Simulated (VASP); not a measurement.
OSZICAR of a VASP run on PbSe (rock salt):

OSZICAR:
```
       N       E                     dE             d eps       ncg     rms          rms(c)
DAV:   1     0.154334335114E+03    0.15433E+03   -0.92761E+03  2660   0.136E+03
DAV:   2     0.429333594772E+01   -0.15004E+03   -0.14674E+03  2822   0.340E+02
DAV:   3    -0.822041783359E+01   -0.12514E+02   -0.12280E+02  3488   0.103E+02
DAV:   4    -0.850579095519E+01   -0.28537E+00   -0.28522E+00  2928   0.190E+01
DAV:   5    -0.851507208977E+01   -0.92811E-02   -0.92810E-02  3610   0.337E+00    0.272E+00
DAV:   6    -0.819452137632E+01    0.32055E+00   -0.87582E-01  3816   0.711E+00    0.149E+00
DAV:   7    -0.819037791255E+01    0.41435E-02   -0.13326E-01  3004   0.200E+00    0.838E-01
DAV:   8    -0.819402266155E+01   -0.36447E-02   -0.14894E-02  2912   0.157E+00    0.171E-01
DAV:   9    -0.819350996828E+01    0.51269E-03   -0.28275E-03  4050   0.584E-01    0.622E-02
DAV:  10    -0.819360785424E+01   -0.97886E-04   -0.24757E-04  2906   0.126E-01    0.210E-02
DAV:  11    -0.819361412458E+01   -0.62703E-05   -0.72694E-05  3360   0.980E-02    0.554E-03
DAV:  12    -0.819361446099E+01   -0.33641E-06   -0.43179E-06  3374   0.170E-02    0.216E-03
DAV:  13    -0.819361446515E+01   -0.41641E-08   -0.46124E-07  2930   0.524E-03
   1 F= -.81936145E+01 E0= -.81936143E+01  d E =-.819361E+01
```

Problem. Which electronic solver shows in the log?

Solution. It is blocked Davidson (ALGO = Normal, or the opening steps of other solvers). The INCAR had ALGO = Normal.

Problem. Can the final energy be trusted as converged?

Solution. The calculation finished and met its thresholds. It stopped with EDIFF = 1E-7, NELM = 100, NSW = 30 and EDIFFG = -0.01 after 1 ionic step (PBE GGA, plane waves, VASP's PBE PAW potentials (set 64)).

The compound is PbSe in the rock salt structure. This cell was strained or had an atom moved on purpose.
